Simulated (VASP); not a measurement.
# YInAu (P1) in VASP: notebook

The runs below take YInAu through single point, with PBE.

Program: VASP 6.6.1. These are calculated values, not measurements. Logs are shortened: lines on timing, memory, paths and dates and some standing lists are left out, and cuts for length are marked.

### 1 The crystal as given

The typed cell holds 6 atoms: a = 4.585 Å, b = 4.716 Å, c = 7.469 Å, α = 94.62°, β = 94.04°, γ = 58.92°.

The cell was built by a generator and needn't be a form met in nature.

### 2 Single point, PBE

INCAR

```
SYSTEM = YInAu
PREC     = Accurate       ! precision mode
ENCUT    = 520            ! plane-wave cutoff, eV
EDIFF    = 1E-7           ! SCF threshold, eV
ISMEAR   = -1             ! smearing method
SIGMA    = 0.05           ! smearing width, eV
LREAL    = .False.        ! projectors in reciprocal space
LASPH    = .True.         ! aspherical terms in the spheres
NELM     = 100            ! most SCF steps
ALGO     = Fast           ! electronic algorithm
ISIF     = 2              ! what is computed and relaxed
LWAVE    = .False.        ! write WAVECAR
LCHARG   = .False.        ! write CHGCAR
GGA      = PE             ! functional
NBANDS   = 44             ! bands
```

KPOINTS

```
regular mesh
0
Gamma
  4 4 2
  0 0 0
```

POSCAR

```
YInAu
1.0
    2.2222550000      4.0071470000     -0.1624460000
   -2.3529830000      4.0826230000     -0.1897170000
    0.0433730000     -0.3233750000      7.4616800000
In Y Au
2 2 2
Direct
    0.6317065031      0.7067187130      0.4746312826
    0.3444726369      0.2620979036      0.9873163456
    0.9805846431      0.9797666388      0.2729605719
    0.9410622839      0.0378909721      0.7502696933
    0.6533670521      0.6368853628      0.0372405202
    0.3511102738      0.3698165692      0.5788979090
```

Potentials or basis: VASP PAW PBE potentials, release 64 (In_d, Y_sv, Au).

Command:

```
> cat potpaw_PBE.64/In_d/POTCAR potpaw_PBE.64/Y_sv/POTCAR potpaw_PBE.64/Au/POTCAR > POTCAR
> mpirun -np 1 vasp_std > vasp.out
```

OUTCAR:

```text
SYSTEM = YInAu
   PREC = Accurate
   ENCUT = 520
   EDIFF = 1E-7
   ISMEAR = -1
   LREAL = .False.
   LASPH = .True.
   NELM = 100
   ISIF = 2
   GGA = PE

 ion  position               nearest neighbor table
   1  0.632  0.707  0.475-   6 2.69   6 2.76   6 2.90   3 2.92   3 3.04   4 3.17   3 3.23   5 3.26
                             4 3.46   4 3.50
   2  0.344  0.262  0.987-   5 2.57   5 2.75   5 2.77   4 2.99   4 3.02   6 3.14   3 3.23   3 3.51
                             3 3.52   4 3.68
   3  0.981  0.980  0.273-   1 2.92   1 3.04   5 3.10   5 3.22   2 3.23   1 3.23   5 3.27   6 3.42
                             6 3.44   2 3.51   2 3.52   4 3.56   6 3.67   4 3.92
   4  0.941  0.038  0.750-   6 2.62   6 2.95   2 2.99   2 3.02   5 3.14   1 3.17   6 3.37   1 3.46
                             5 3.48   1 3.50   3 3.56   5 3.68   2 3.68   3 3.92
   5  0.653  0.637  0.037-   2 2.57   2 2.75   2 2.77   3 3.10   4 3.14   3 3.22   1 3.26   3 3.27
                             4 3.48   4 3.68
   6  0.351  0.370  0.579-   4 2.62   1 2.69   1 2.76   1 2.90   4 2.95   2 3.14   4 3.37   3 3.42
                             3 3.44   3 3.67

  LATTYP: Found a triclinic cell.
 ALAT       =     4.7159656592
 B/A-ratio  =     0.9703085437
 C/A-ratio  =     1.5837286402
 COS(alpha) =     0.0124744223
 COS(beta)  =     0.0805697929
 COS(gamma) =     0.5133817955

  Lattice vectors:

 A1 = (   2.3529830000,  -4.0826230000,   0.1897170000)
 A2 = (   4.5752380000,  -0.0754760000,   0.0272710000)
 A3 = (   0.0433730000,  -0.3233750000,   7.4616800000)

Analysis of symmetry for initial positions (statically):
=====================================================================
 Subroutine PRICEL returns:
 Original cell was already a primitive cell.

 Routine SETGRP: Setting up the symmetry group for a
 triclinic supercell.

 Subroutine GETGRP returns: Found  1 space group operations
 (whereof  1 operations were pure point group operations)
 out of a pool of  2 trial point group operations.

The static configuration has the point symmetry C_1 .

Analysis of symmetry for dynamics (positions and initial velocities):
=====================================================================
 Subroutine PRICEL returns:
 Original cell was already a primitive cell.

 Routine SETGRP: Setting up the symmetry group for a
 triclinic supercell.

 Subroutine GETGRP returns: Found  1 space group operations
 (whereof  1 operations were pure point group operations)
 out of a pool of  2 trial point group operations.

The dynamic configuration has the point symmetry C_1 .

 Subroutine INISYM returns: Found  1 space group operations
 (whereof  1 operations are pure point group operations),
 and found     1 'primitive' translations

----------------------------------------------------------------------------------------

                                     Primitive cell

  volume of cell :     137.7872

  direct lattice vectors                    reciprocal lattice vectors
     2.222255000  4.007147000 -0.162446000     0.220643667  0.127362887  0.004237115
    -2.352983000  4.082623000 -0.189717000    -0.216620369  0.120394344  0.006476825
     0.043373000 -0.323375000  7.461680000    -0.000704116  0.005833867  0.134274998

  length of vectors
     4.584979069  4.715965659  7.468809880     0.254799698  0.247913557  0.134403515

  position of ions in fractional coordinates (direct lattice)
     0.631706503  0.706718713  0.474631283
     0.344472637  0.262097904  0.987316346
     0.980584643  0.979766639  0.272960572
     0.941062284  0.037890972  0.750269693
     0.653367052  0.636885363  0.037240520
     0.351110274  0.369816569  0.578897909

  ion indices of the primitive-cell ions
   primitive index   ion index
                 1           1
                 2           2
                 3           3
                 4           4
                 5           5
                 6           6

----------------------------------------------------------------------------------------

 KPOINTS: regular mesh

Automatic generation of k-mesh.
 Grid dimensions read from file:
 generate k-points for:    4    4    2

 Generating k-lattice:

  Cartesian coordinates                     Fractional coordinates (reciprocal lattice)
     0.055160917  0.031840722  0.001059279     0.250000000  0.000000000  0.000000000
    -0.054155092  0.030098586  0.001619206    -0.000000000  0.250000000  0.000000000
    -0.000352058  0.002916933  0.067137499    -0.000000000  0.000000000  0.500000000

  Length of vectors
     0.063699924  0.061978389  0.067201757

  Shift w.r.t. Gamma in fractional coordinates (k-lattice)
     0.000000000  0.000000000  0.000000000

 Subroutine IBZKPT returns following result:
 ===========================================

 Found     20 irreducible k-points:

 Following reciprocal coordinates:
            Coordinates               Weight
  0.000000  0.000000  0.000000      1.000000
  0.250000 -0.000000  0.000000      2.000000
  0.500000 -0.000000  0.000000      1.000000
 -0.000000  0.250000  0.000000      2.000000
  0.250000  0.250000  0.000000      2.000000
  0.500000  0.250000  0.000000      2.000000
[... 12 lines left out ...]
  0.250000  0.500000  0.500000      2.000000
  0.500000  0.500000  0.500000      1.000000
   k-points           NKPTS =     20   k-points in BZ     NKDIM =     20   number of bands    NBANDS=     44
   number of dos      NEDOS =    301   number of ions     NIONS =      6
   total plane-waves  NPLWV =  72576
   dimension x,y,z NGX =    36 NGY =   36 NGZ =   56
   dimension x,y,z NGXF=    72 NGYF=   72 NGZF=  112
   ions per type =               2   2   2
   NGX,Y,Z   is equivalent  to a cutoff of  13.05, 12.69, 12.46 a.u.
   NGXF,Y,Z  is equivalent  to a cutoff of  26.11, 25.38, 24.93 a.u.
 SYSTEM =  YInAu
   PREC   = accura    normal or accurate (medium, high low for compatibility)
   ISTART =      0    job   : 0-new  1-cont  2-samecut
   ICHARG =      2    charge: 1-file 2-atom 10-const
   ISPIN  =      1    spin polarized calculation?
   LNONCOLLINEAR =      F non collinear calculations
   LSORBIT =      F    spin-orbit coupling
   LASPH  =      T    aspherical Exc in radial PAW
   ENCUT  =  520.0 eV  38.22 Ry    6.18 a.u.   8.53  8.77 13.89*2*pi/ulx,y,z
   NELM   =    100;   NELMIN=  2; NELMDL= -5     # of ELM steps
   EDIFF  = 0.1E-06   stopping-criterion for ELM
   LREAL  =      F    real-space projection
   EDIFFG = 0.1E-05   stopping-criterion for IOM
   NSW    =      0    number of steps for IOM
   IBRION =     -1    ionic relax: 0-MD 1-quasi-New 2-CG
   NFREE  =      0    steps in history (QN), initial steepest desc. (CG)
   ISIF   =      2    stress and relaxation
   ISYM   =      2    0-nonsym 1-usesym 2-fastsym
   POTIM  = 0.5000    time-step for ionic-motion
   TEBEG  =    0.0;   TEEND  =   0.0 temperature during run
   PSTRESS=    0.0 pullay stress
   NELECT =      70.0000    total number of electrons
   NUPDOWN=      -1.0000    fix difference up-down
   EMIN   =  10.00;   EMAX   =-10.00  energy-range for DOS
   EFERMI =   0.00;   METHOD = LEGACY
   ISMEAR =    -1;   SIGMA  =   0.05  broadening in eV -4-tet -1-fermi 0-gaus
   EFERMI_NEDOS =   21; number of points for ismear=-14 and -15
   IALGO  =     68    algorithm
   IMIX   =      4    mixing-type and parameters
     AMIX     =   0.40;   BMIX     =  1.00
     AMIX_MAG =   1.60;   BMIX_MAG =  1.00
  volume/ion in A,a.u.               =      22.96       154.97
  Fermi-wavevector in a.u.,A,eV,Ry     =   1.306285  2.468520 23.216709  1.706380
  Thomas-Fermi vector in A             =   2.437097
   LORBIT       =      0    0 simple, 1 ext, 2 COOP (PROOUT), +10 PAW based schemes
   GGA     = PE    functional components
   LHFCALC =     F    Hartree Fock is set to
   AEXX    =    0.0000 exact exchange contribution
   IVDW    =     0    specifies the selected vdW correction
   LEPSILON=     F    determine dielectric tensor
   LRPA    =     F    only Hartree local field effects (RPA)
 non-spin polarized calculation
 RMM-DIIS sequential band-by-band and
  energy-cutoff  :      520.00
  volume of cell :      137.79
 maximum number of plane-waves:      3726
 NGX is ok and might be reduce to    36
   NGX = 17   NGY = 17   NGZ = 27

 number of electron      70.0000003 magnetization

 Free energy of the ion-electron system (eV)
  ---------------------------------------------------
  ext. energy  EPLUGINS =         0.00000000
  ---------------------------------------------------
  free energy    TOTEN  =       -27.33813171 eV

  energy without entropy =      -27.27698098  energy(sigma->0) =      -27.30755635

 E-fermi :   6.7987     XC(G=0): -10.8736

 val. band max:        6.7964263921   @ k =   0.2500   0.5000   0.0000
 cond. band min:       6.8223883957   @ k =   0.2500   0.5000   0.5000
 fundamental gap:      0.0259620036
 Fermi energy:         6.7986673522

 k-point     1 :       0.0000    0.0000    0.0000
  band No.  band energies     occupation
      1     -36.1163      2.00000
      2     -35.7938      2.00000
      3     -16.1882      2.00000
      4     -16.1191      2.00000
      5     -16.1050      2.00000
      6     -15.8949      2.00000
[... 36 lines left out ...]
     43      10.2831      0.00000
     44      11.1773      0.00000

 k-point     2 :       0.2500   -0.0000    0.0000
  band No.  band energies     occupation
      1     -36.1155      2.00000
      2     -35.7928      2.00000
      3     -16.1844      2.00000
      4     -16.1368      2.00000
      5     -16.1095      2.00000
      6     -15.9117      2.00000
[... 36 lines left out ...]
     43      10.5963      0.00000
     44      11.3582      0.00000

 k-point     3 :       0.5000   -0.0000    0.0000
  band No.  band energies     occupation
      1     -36.1147      2.00000
      2     -35.7918      2.00000
      3     -16.1845      2.00000
      4     -16.1509      2.00000
      5     -16.1137      2.00000
      6     -15.9291      2.00000
[... 788 lines left out ...]
     43      10.7836      0.00000
     44      11.3531      0.00000

 k-point    20 :       0.5000    0.5000    0.5000
  band No.  band energies     occupation
      1     -36.1149      2.00000
      2     -35.7927      2.00000
      3     -16.1682      2.00000
      4     -16.1212      2.00000
      5     -16.1183      2.00000
      6     -15.9246      2.00000
[... 36 lines left out ...]
     43      10.1040      0.00000
     44      10.2601      0.00000

------------------------ aborting loop because EDIFF is reached ----------------------------------------

  FORCE on cell =-STRESS in cart. coord.  units (eV):
  Direction    XX          YY          ZZ          XY          YZ          ZX
  --------------------------------------------------------------------------------------
  -------------------------------------------------------------------------------------
  Total        7.8300086      6.7114167      3.8577250      1.8461685      2.5463815      1.2115970
  in kB       91.0466342     78.0397487     44.8572786     21.4670811     29.6090952     14.0883409
  external PRESSURE =      71.3145538 kB  Pullay stress =       0.0000000 kB

 VOLUME and BASIS-vectors are now :
 -----------------------------------------------------------------------------
  energy-cutoff  :      520.00
  volume of cell :      137.79
      direct lattice vectors                 reciprocal lattice vectors
     2.222255000  4.007147000 -0.162446000     0.220643667  0.127362887  0.004237115
    -2.352983000  4.082623000 -0.189717000    -0.216620369  0.120394344  0.006476825
     0.043373000 -0.323375000  7.461680000    -0.000704116  0.005833867  0.134274998

 POSITION                                       TOTAL-FORCE (eV/Angst)
 -----------------------------------------------------------------------------------
     -0.23850      5.26312      3.30485         0.923416      0.302094      0.279391
      0.19162      2.13113      7.26136        -1.593982      0.924963      0.252450
     -0.11443      7.84110      1.69157        -0.472667      0.095535     -0.929156
      2.03466      3.68305      5.43821         1.698841      0.828317      0.726503
     -0.04502      5.20626      0.05091         0.807910     -0.594797      0.662413
     -0.06481      2.72957      4.19235        -1.363517     -1.556112     -0.991601
 -----------------------------------------------------------------------------------
    total drift:                               -0.000563      0.000000      0.000273

  FREE ENERGIE OF THE ION-ELECTRON SYSTEM (eV)
  ---------------------------------------------------
  free  energy   TOTEN  =       -27.3381317124 eV

  energy  without entropy=      -27.2769809776  energy(sigma->0) =      -27.30755635
```

It took 7.7 min on 1 thread of Intel Xeon Platinum 8488C (Sapphire Rapids), shared host; peak memory 0.32 GiB.

Results:

```
Free energy            : -27.3381 eV
Pressure               : 7.1 GPa
Largest force          : 2.294 eV/Å
Band gap on the k mesh : none (metal or under the smearing width)
```

Forces on the atoms (eV/Å):
```
In   0.923  0.302  0.279
In  -1.594  0.925  0.252
Y   -0.473  0.096 -0.929
Y    1.699  0.828  0.727
Au   0.808 -0.595  0.662
Au  -1.364 -1.556 -0.992
```

Stress tensor (GPa, compression positive):
```
9.10 2.15 1.41
2.15 7.80 2.96
1.41 2.96 4.49
```

Caveat: the k mesh is coarse (spacing up to 0.42 Å⁻¹), so the values aren't converged; forces of over 1 eV/Å show positions far from the minimum, so gaps and moduli don't describe the material at rest. The run has no spin-orbit coupling, so splittings on Au are missing.

(Continued in part 2 of 2.)
